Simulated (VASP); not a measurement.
```xyz
6
Lattice="3.8690 0.0000 0.0000 0.0000 3.8690 0.0000 0.0000 0.0000 6.6838" Properties=species:S:1:pos:R:3 pbc="T T T"
Sm     3.8690     1.9345     2.1444
Sm     1.9345     3.8690     4.5393
Co     0.0000     0.0000     6.6838
Co     1.9345     1.9345     0.0000
P      0.0000     1.9345     5.4397
P      1.9345     0.0000     1.2441
```

Calculation: PBEsol GGA, VASP's PBE PAW potentials (set 64) (plane waves; VASP). Settings: 400 eV cut-off, 9×9×5 Γ-centred mesh, tetrahedra with Blöchl corrections, potentials Sm_3 Co P.

The 4f electrons are frozen in the core of the lanthanide potential, so 4f levels, which can set the real gap, and their magnetism are missing. The run has a spin-polarised start.

Task: Predict the cell moment, energy per atom (σ→0), band gap (on the k-mesh) with the smallest direct gap where there is one.

Result: 
The band gap (on the k-mesh) is none (metal, semimetal or under 0.01 eV) and the cell moment is 2.09 μB. The energy per atom (σ→0) comes out as -7.254 eV/atom.

Task: Give the moment on each site (PAW-sphere projection).

Result: 
| site | moment (μB) |
|---|---|
| Sm1 | 0.10 |
| Sm2 | 0.10 |
| Co3 | 0.78 |
| Co4 | 0.78 |
| P5 | 0.03 |
| P6 | 0.03 |

The absolute energy has meaning only against runs of the same code, potentials and settings.

The structure comes from a computed database's SmCoP entry (P4/nmm); how it stands against other phases isn't given here. It was relaxed first, which changed the volume by -12 %.
